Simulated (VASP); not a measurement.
OSZICAR of a VASP run on SrTe:

### OSZICAR
```
       N       E                     dE             d eps       ncg     rms          rms(c)
DAV:   1    -0.322690428238E+02   -0.32269E+02   -0.45968E-06   378   0.332E-03    0.101E-03
DAV:   2    -0.322690428432E+02   -0.19461E-07   -0.16058E-07   344   0.123E-03    0.495E-04
DAV:   3    -0.322690428506E+02   -0.73596E-08   -0.50261E-08   330   0.746E-04    0.354E-04
DAV:   4    -0.322690428563E+02   -0.57335E-08   -0.27241E-08   318   0.562E-04
   1 F= -.32269043E+02 E0= -.32269043E+02  d E =-.489598E-12
```

Q: Which electronic solver shows in the log?

A: It is blocked Davidson (ALGO = Normal, or the opening steps of other solvers). The INCAR had ALGO = Normal.

Q: Can the final energy be trusted as converged?

A: Self-consistency was reached. It stopped with EDIFF = 1E-6, NELM = 100 (PBE GGA, plane waves, VASP's PBE PAW potentials (set 64)).

The cell is a thin slab with vacuum, built from SrTe (rock salt): (100) face.
